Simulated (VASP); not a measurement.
# LaI2 (I4/mmm) in VASP: notebook

Runs on LaI2. Level: r2SCAN. Tasks: single point.

Program: VASP 6.6.1. These are calculated values, not measurements. Logs are shortened: lines on timing, memory, paths and dates and some standing lists are left out, and cuts for length are marked.

**1. The cell of the first run**

Symmetry: I4/mmm, No. 139, tetragonal system. The conventional cell has a = 3.978 Å, b = 3.978 Å, c = 14.634 Å, α = 90.00°, β = 90.00°, γ = 90.00°. Within 4.5 Å of La (site symmetry 4/mmm) lie 8 I at 3.39 Å and 4 La at 3.98 Å. Within 4.6 Å of I (site symmetry 4mm) lie 4 La at 3.39 Å and 9 I at 3.78 to 4.52 Å.

**2. Single point, r2SCAN**

Contents of POSCAR:

```
LaI2
1.0
   -1.9887659651      1.9887659651      7.3172341047
    1.9887659651     -1.9887659651      7.3172341047
    1.9887659651      1.9887659651     -7.3172341047
La I
1 2
Direct
    0.0000000000      0.0000000000      0.0000000000
    0.3709582970      0.3709582970      0.0000000000
    0.6290417030      0.6290417030      0.0000000000
```

Contents of INCAR.step1:

```
SYSTEM = LaI2
  PREC = Accurate
  ENCUT = 520
  ISMEAR = 0
  SIGMA = 0.1
  LREAL = .FALSE.
  LASPH = .TRUE.
  NELM = 80
  NBANDS = 20
  GGA = PE
  ALGO = Normal
  EDIFF = 1E-4
  LWAVE = .TRUE.
  LCHARG = .FALSE.
```

Contents of INCAR.step2:

```
SYSTEM = LaI2
  PREC = Accurate
  ENCUT = 520
  EDIFF = 1E-6
  ISMEAR = 0
  SIGMA = 0.1
  LREAL = .FALSE.
  LASPH = .TRUE.
  NELM = 80
  ALGO = Normal
  ISIF = 2
  LWAVE = .FALSE.
  LCHARG = .TRUE.
  METAGGA = R2SCAN
  LMIXTAU = .TRUE.
  LELF = .TRUE.
  LVHAR = .TRUE.
  NBANDS = 20
  ISTART = 1
```

Contents of KPOINTS:

```
regular mesh
0
G
  6 6 6
  0 0 0
```

Potentials or basis: VASP PAW PBE potentials, release 64 (La, I).

Launch:

```console
cat potpaw_PBE.64/La/POTCAR potpaw_PBE.64/I/POTCAR > POTCAR
cp INCAR.step1 INCAR
mpirun -np 1 vasp_std > vasp.out
cp INCAR.step2 INCAR
mpirun -np 1 vasp_std > vasp.out
```

OUTCAR:

```text
SYSTEM = LaI2
   PREC = Accurate
   ENCUT = 520
   EDIFF = 1E-6
   ISMEAR = 0
   LREAL = .FALSE.
   LASPH = .TRUE.
   NELM = 80
   ISIF = 2
   METAGGA = R2SCAN
   ISTART = 1

 ion  position               nearest neighbor table
   1  0.000  0.000  0.000-   3 3.39   3 3.39   3 3.39   2 3.39   3 3.39   2 3.39   2 3.39   2 3.39

   2  0.371  0.371  0.000-   1 3.39   1 3.39   1 3.39   1 3.39
   3  0.629  0.629  0.000-   1 3.39   1 3.39   1 3.39   1 3.39

  LATTYP: Found a body centered tetragonal cell.
 ALAT       =     3.9775319302
 C/A-ratio  =     3.6792836528

  Lattice vectors:

 A1 = (  -1.9887659651,   1.9887659651,   7.3172341047)
 A2 = (   1.9887659651,  -1.9887659651,   7.3172341047)
 A3 = (   1.9887659651,   1.9887659651,  -7.3172341047)

Analysis of symmetry for initial positions (statically):
=====================================================================
 Subroutine PRICEL returns:
 Original cell was already a primitive cell.

 Routine SETGRP: Setting up the symmetry group for a
 body centered tetragonal supercell.

 Subroutine GETGRP returns: Found 16 space group operations
 (whereof 16 operations were pure point group operations)
 out of a pool of 16 trial point group operations.

The static configuration has the point symmetry D_4h.

Analysis of symmetry for dynamics (positions and initial velocities):
=====================================================================
 Subroutine PRICEL returns:
 Original cell was already a primitive cell.

 Routine SETGRP: Setting up the symmetry group for a
 body centered tetragonal supercell.

 Subroutine GETGRP returns: Found 16 space group operations
 (whereof 16 operations were pure point group operations)
 out of a pool of 16 trial point group operations.

The dynamic configuration has the point symmetry D_4h.

 Subroutine INISYM returns: Found 16 space group operations
 (whereof 16 operations are pure point group operations),
 and found     1 'primitive' translations

----------------------------------------------------------------------------------------

                                     Primitive cell

  volume of cell :     115.7642

  direct lattice vectors                    reciprocal lattice vectors
    -1.988765965  1.988765965  7.317234105     0.000000000  0.251412187  0.068331830
     1.988765965 -1.988765965  7.317234105     0.251412187  0.000000000  0.068331830
     1.988765965  1.988765965 -7.317234105     0.251412187  0.251412187  0.000000000

  length of vectors
     7.839151425  7.839151425  7.839151425     0.260532775  0.260532775  0.355550524

  position of ions in fractional coordinates (direct lattice)
     0.000000000  0.000000000  0.000000000
     0.370958297  0.370958297  0.000000000
     0.629041703  0.629041703  0.000000000

  ion indices of the primitive-cell ions
   primitive index   ion index
                 1           1
                 2           2
                 3           3

----------------------------------------------------------------------------------------

 KPOINTS: regular mesh

Automatic generation of k-mesh.
 Grid dimensions read from file:
 generate k-points for:    6    6    6

 Generating k-lattice:

  Cartesian coordinates                     Fractional coordinates (reciprocal lattice)
     0.000000000  0.041902031  0.011388638     0.166666667  0.000000000  0.000000000
     0.041902031  0.000000000  0.011388638     0.000000000  0.166666667  0.000000000
     0.041902031  0.041902031  0.000000000     0.000000000  0.000000000  0.166666667

  Length of vectors
     0.043422129  0.043422129  0.059258421

  Shift w.r.t. Gamma in fractional coordinates (k-lattice)
     0.000000000  0.000000000  0.000000000

 Subroutine IBZKPT returns following result:
 ===========================================

 Found     30 irreducible k-points:

 Following reciprocal coordinates:
            Coordinates               Weight
  0.000000  0.000000  0.000000      1.000000
  0.166667 -0.000000  0.000000      8.000000
  0.333333  0.000000  0.000000      8.000000
  0.500000  0.000000  0.000000      4.000000
  0.166667  0.166667  0.000000      8.000000
  0.333333  0.166667  0.000000     16.000000
[... 16 lines left out ...]
 -0.333333 -0.333333  0.166667      8.000000
 -0.166667 -0.333333  0.166667      8.000000
 [... further k-points ...]
   k-points           NKPTS =     30   k-points in BZ     NKDIM =     30   number of bands    NBANDS=     20
   number of dos      NEDOS =    301   number of ions     NIONS =      3
   total plane-waves  NPLWV = 216000
   dimension x,y,z NGX =    60 NGY =   60 NGZ =   60
   dimension x,y,z NGXF=   120 NGYF=  120 NGZF=  120
   ions per type =               1   2
   NGX,Y,Z   is equivalent  to a cutoff of  12.72, 12.72, 12.72 a.u.
   NGXF,Y,Z  is equivalent  to a cutoff of  25.45, 25.45, 25.45 a.u.
 SYSTEM =  LaI2
   PREC   = accura    normal or accurate (medium, high low for compatibility)
   ISTART =      1    job   : 0-new  1-cont  2-samecut
   ICHARG =      0    charge: 1-file 2-atom 10-const
   ISPIN  =      1    spin polarized calculation?
   LNONCOLLINEAR =      F non collinear calculations
   LSORBIT =      F    spin-orbit coupling
   LASPH  =      T    aspherical Exc in radial PAW
   ENCUT  =  520.0 eV  38.22 Ry    6.18 a.u.  14.58 14.58 14.58*2*pi/ulx,y,z
   NELM   =     80;   NELMIN=  2; NELMDL=  0     # of ELM steps
   EDIFF  = 0.1E-05   stopping-criterion for ELM
   LREAL  =      F    real-space projection
   EDIFFG = 0.1E-04   stopping-criterion for IOM
   NSW    =      0    number of steps for IOM
   IBRION =     -1    ionic relax: 0-MD 1-quasi-New 2-CG
   NFREE  =      0    steps in history (QN), initial steepest desc. (CG)
   ISIF   =      2    stress and relaxation
   ISYM   =      2    0-nonsym 1-usesym 2-fastsym
   POTIM  = 0.5000    time-step for ionic-motion
   TEBEG  =    0.0;   TEEND  =   0.0 temperature during run
   PSTRESS=    0.0 pullay stress
   NELECT =      25.0000    total number of electrons
   NUPDOWN=      -1.0000    fix difference up-down
   EMIN   =  10.00;   EMAX   =-10.00  energy-range for DOS
   EFERMI =   0.00;   METHOD = LEGACY
   ISMEAR =     0;   SIGMA  =   0.10  broadening in eV -4-tet -1-fermi 0-gaus
   EFERMI_NEDOS =   21; number of points for ismear=-14 and -15
   IALGO  =     38    algorithm
   IMIX   =      4    mixing-type and parameters
     AMIX     =   0.40;   BMIX     =  1.00
     AMIX_MAG =   1.60;   BMIX_MAG =  1.00
  volume/ion in A,a.u.               =      38.59       260.41
  Fermi-wavevector in a.u.,A,eV,Ry     =   0.982193  1.856075 13.125576  0.964703
  Thomas-Fermi vector in A             =   2.113257
   LORBIT       =      0    0 simple, 1 ext, 2 COOP (PROOUT), +10 PAW based schemes
   METAGGA = R2SCAN    functional components
   LHFCALC =     F    Hartree Fock is set to
   AEXX    =    0.0000 exact exchange contribution
   IVDW    =     0    specifies the selected vdW correction
   LEPSILON=     F    determine dielectric tensor
   LRPA    =     F    only Hartree local field effects (RPA)
 non-spin polarized calculation
 Gauss-broadening in eV      SIGMA  =   0.10
  energy-cutoff  :      520.00
  volume of cell :      115.76
 maximum number of plane-waves:      3159
 NGX is ok and might be reduce to    60
   NGX = 29   NGY = 29   NGZ = 29

 number of electron      25.0000000 magnetization

 Free energy of the ion-electron system (eV)
  ---------------------------------------------------
  ext. energy  EPLUGINS =         0.00000000
  ---------------------------------------------------
  free energy    TOTEN  =       -83.74156279 eV

  energy without entropy =      -83.72961186  energy(sigma->0) =      -83.73558732

 E-fermi :   6.4967     XC(G=0):  -9.0478

 val. band max:        6.4916876005   @ k =  -0.3333   0.3333   0.1667
 cond. band min:       6.5122915986   @ k =   0.5000   0.1667   0.0000
 fundamental gap:      0.0206039981
 Fermi energy:         6.4966810093

 k-point     1 :       0.0000    0.0000    0.0000
  band No.  band energies     occupation
      1     -28.5928      2.00000
      2     -12.1699      2.00000
      3     -11.6177      2.00000
      4     -11.6177      2.00000
      5      -8.5534      2.00000
      6      -7.7859      2.00000
[... 12 lines left out ...]
     19       7.8048      0.00000
     20       8.0277      0.00000

 k-point     2 :       0.1667   -0.0000    0.0000
  band No.  band energies     occupation
      1     -28.5835      2.00000
      2     -12.1246      2.00000
      3     -11.8017      2.00000
      4     -11.6034      2.00000
      5      -8.3573      2.00000
      6      -7.8121      2.00000
[... 12 lines left out ...]
     19       7.7675      0.00000
     20       8.0054      0.00000

 k-point     3 :       0.3333    0.0000    0.0000
  band No.  band energies     occupation
      1     -28.5647      2.00000
      2     -12.1275      2.00000
      3     -12.0301      2.00000
      4     -11.5746      2.00000
      5      -7.9828      2.00000
      6      -7.8639      2.00000
[... 12 lines left out ...]
     19       7.8249      0.00000
     20       7.9995      0.00000

 k-point     4 :       0.5000    0.0000    0.0000
  band No.  band energies     occupation
      1     -28.5553      2.00000
      2     -12.2752      2.00000
      3     -11.9807      2.00000
      4     -11.5601      2.00000
      5      -7.9113      2.00000
      6      -7.7747      2.00000
[... 12 lines left out ...]
     19       7.9876      0.00000
     20       8.0189      0.00000

 k-point     5 :       0.1667    0.1667    0.0000
  band No.  band energies     occupation
      1     -28.5743      2.00000
      2     -12.0857      2.00000
      3     -11.8167      2.00000
      4     -11.7281      2.00000
      5      -8.2056      2.00000
      6      -7.8237      2.00000
[... 12 lines left out ...]
     19       7.8004      0.00000
     20       8.1079      0.00000

 k-point     6 :       0.3333    0.1667    0.0000
  band No.  band energies     occupation
      1     -28.5559      2.00000
      2     -12.0833      2.00000
      3     -12.0044      2.00000
      4     -11.7106      2.00000
      5      -7.9356      2.00000
      6      -7.8223      2.00000
[... 12 lines left out ...]
     19       7.8599      0.00000
     20       8.0148      0.00000

 k-point     7 :       0.5000    0.1667    0.0000
  band No.  band energies     occupation
      1     -28.5467      2.00000
      2     -12.2201      2.00000
      3     -11.9620      2.00000
      4     -11.6866      2.00000
      5      -7.8241      2.00000
      6      -7.8000      2.00000
[... 12 lines left out ...]
     19       7.9314      0.00000
     20       8.0057      0.00000
[... 277 lines left out ...]
 k-point    20 :       0.5000    0.5000    0.1667
  band No.  band energies     occupation
      1     -28.5382      2.00000
      2     -12.0175      2.00000
      3     -11.9515      2.00000
      4     -11.9407      2.00000
      5      -7.8562      2.00000
      6      -7.7298      2.00000
[... 12 lines left out ...]
     19       7.8863      0.00000
     20       7.9423      0.00000

 k-point    21 :      -0.3333    0.5000    0.1667
  band No.  band energies     occupation
      1     -28.5559      2.00000
      2     -12.0830      2.00000
      3     -12.0050      2.00000
      4     -11.7105      2.00000
      5      -7.9007      2.00000
      6      -7.8584      2.00000
[... 12 lines left out ...]
     19       7.8537      0.00000
     20       8.0063      0.00000

 k-point    22 :      -0.1667    0.5000    0.1667
  band No.  band energies     occupation
      1     -28.5647      2.00000
      2     -12.1271      2.00000
      3     -12.0310      2.00000
      4     -11.5746      2.00000
      5      -7.9606      2.00000
      6      -7.8862      2.00000
[... 12 lines left out ...]
     19       7.8320      0.00000
     20       7.9986      0.00000

 k-point    23 :      -0.3333   -0.3333    0.1667
  band No.  band energies     occupation
      1     -28.5743      2.00000
      2     -12.0872      2.00000
      3     -11.8162      2.00000
      4     -11.7281      2.00000
      5      -8.1503      2.00000
      6      -7.8845      2.00000
[... 12 lines left out ...]
     19       7.7999      0.00000
     20       8.0894      0.00000

 k-point    24 :      -0.1667   -0.3333    0.1667
  band No.  band energies     occupation
      1     -28.5835      2.00000
      2     -12.1263      2.00000
      3     -11.8013      2.00000
      4     -11.6035      2.00000
      5      -8.3094      2.00000
      6      -7.8667      2.00000
[... 12 lines left out ...]
     19       7.7850      0.00000
     20       8.0009      0.00000

 [... further k-points ...]

------------------------ aborting loop because EDIFF is reached ----------------------------------------

  FORCE on cell =-STRESS in cart. coord.  units (eV):
  Direction    XX          YY          ZZ          XY          YZ          ZX
  --------------------------------------------------------------------------------------
  -------------------------------------------------------------------------------------
  Total       -0.1822731     -0.1822731      0.0551470      0.0000000      0.0000000      0.0000000
  in kB       -2.5226611     -2.5226611      0.7632355      0.0000000      0.0000000      0.0000000
  external PRESSURE =      -1.4273622 kB  Pullay stress =       0.0000000 kB

 VOLUME and BASIS-vectors are now :
 -----------------------------------------------------------------------------
  energy-cutoff  :      520.00
  volume of cell :      115.76
      direct lattice vectors                 reciprocal lattice vectors
    -1.988765965  1.988765965  7.317234105     0.000000000  0.251412187  0.068331830
     1.988765965 -1.988765965  7.317234105     0.251412187  0.000000000  0.068331830
     1.988765965  1.988765965 -7.317234105     0.251412187  0.251412187  0.000000000

 POSITION                                       TOTAL-FORCE (eV/Angst)
 -----------------------------------------------------------------------------------
      0.00000      0.00000      0.00000        -0.000000     -0.000000      0.000000
      0.00000      0.00000      5.42878         0.000000      0.000000     -0.032264
      0.00000      0.00000      9.20569         0.000000      0.000000      0.032264
 -----------------------------------------------------------------------------------
    total drift:                                0.000000     -0.000000      0.000000

  FREE ENERGIE OF THE ION-ELECTRON SYSTEM (eV)
  ---------------------------------------------------
  free  energy   TOTEN  =       -83.7415627887 eV

  energy  without entropy=      -83.7296118612  energy(sigma->0) =      -83.73558732
```

Run time: 9.2 min. Hardware: 1 thread of Intel Xeon 6975P-C (Granite Rapids), shared host; peak memory 0.58 GiB.

Results:

- Free energy: -83.7416 eV
- Pressure: -0.1 GPa
- Largest force: 0.032 eV/Å
- Band gap on the k mesh: zero (an odd number of electrons rules out a gap without spin polarisation)

Forces on the atoms (eV/Å):
```
La   0.000  0.000  0.000
I    0.000  0.000 -0.032
I    0.000  0.000  0.032
```

Caveat: the PAW data sets were made with another functional, which shifts forces and pressure a little; spin-orbit coupling is left out, which moves the levels of the heavy elements; an odd number of electrons without spin polarisation forces a metal; a magnetic or distorted state may lie lower.

**3. Single point, r2SCAN**

This run uses another cell than the first one, of 35.81 Å³/atom.

Contents of POSCAR:

```
LaI2
1.0
   -2.2222711451      2.2222711451      5.4391028855
    2.2222711451     -2.2222711451      5.4391028855
    2.2222711451      2.2222711451     -5.4391028855
La I
1 2
Direct
    0.0000000000      0.0000000000      0.0000000000
    0.3353000000      0.3353000000      0.0000000000
    0.6647000000      0.6647000000      0.0000000000
```

Contents of INCAR.step1:

```
SYSTEM = LaI2
ALGO = Normal
EDIFF = 1E-5
ENCUT = 550
GGA = PE
GGA_COMPAT = .FALSE.
ISMEAR = 0
LASPH = .TRUE.
LCHARG = .FALSE.
LMAXMIX = 6
LREAL = .FALSE.
LWAVE = .TRUE.
NBANDS = 20
NELM = 200
PREC = Accurate
SIGMA = 0.1
```

Contents of INCAR.step2:

```
SYSTEM = LaI2
ALGO = Normal
EDIFF = 1E-6
ENCUT = 550
GGA_COMPAT = .FALSE.
ISIF = 2
ISMEAR = 0
ISTART = 1
LASPH = .TRUE.
LCHARG = .TRUE.
LELF = .TRUE.
LMAXMIX = 6
LMIXTAU = .TRUE.
LREAL = .FALSE.
LVHAR = .TRUE.
LWAVE = .FALSE.
METAGGA = R2SCAN
NBANDS = 20
NELM = 200
PREC = Accurate
SIGMA = 0.1
```

Contents of KPOINTS:

```
k-points
0
G
  6 6 6
  0 0 0
```

Potentials or basis: VASP PAW PBE potentials, release 64 (La, I).

Launch:

```console
cat potpaw_PBE.64/La/POTCAR potpaw_PBE.64/I/POTCAR > POTCAR
cp INCAR.step1 INCAR
mpirun -np 1 vasp_std > vasp.out
cp INCAR.step2 INCAR
mpirun -np 1 vasp_std > vasp.out
```

Run time: 7.3 min. Hardware: 1 thread of Intel Xeon 8481C, shared host; peak memory 0.42 GiB.

Results (log left out):

```yaml
Free_energy: -82.9566 eV
Pressure: -2.2 GPa
Largest_force: 0.702 eV/Å
Band_gap_on_the_k_mesh: zero (an odd number of electrons rules out a gap without spin polarisation)
```

Forces on the atoms (eV/Å):
```
La   0.000  0.000  0.000
I    0.000  0.000  0.702
I    0.000  0.000 -0.702
```

Stress tensor (GPa, compression positive):
```
-2.99  0.00  0.00
 0.00 -2.99  0.00
 0.00  0.00 -0.48
```

Levels at points of the mesh, in eV from the Fermi level:
| k point | band 11 | band 12 | band 13 | band 14 | band 15 | band 16 |
| --- | --- | --- | --- | --- | --- | --- |
| (0.00, 0.00, 0.00) | -3.39 | -3.39 | -1.23 | 0.30 | 0.50 | 0.51 |
| (0.50, 0.00, 0.00) | -3.94 | -3.60 | -0.13 | 0.41 | 0.46 | 0.51 |
| (0.50, 0.50, 0.00) | -4.06 | -3.73 | 0.37 | 0.43 | 0.54 | 0.61 |
| (0.50, 0.50, 0.50) | -3.14 | -3.14 | -1.46 | -0.25 | 0.43 | 0.48 |

Caveat: the PAW data sets were made with another functional, which shifts forces and pressure a little; spin-orbit coupling is left out, which moves the levels of the heavy elements; an odd number of electrons without spin polarisation forces a metal; a magnetic or distorted state may lie lower.

The gap in the log of VASP goes by the Fermi energy; the results here count the filled bands.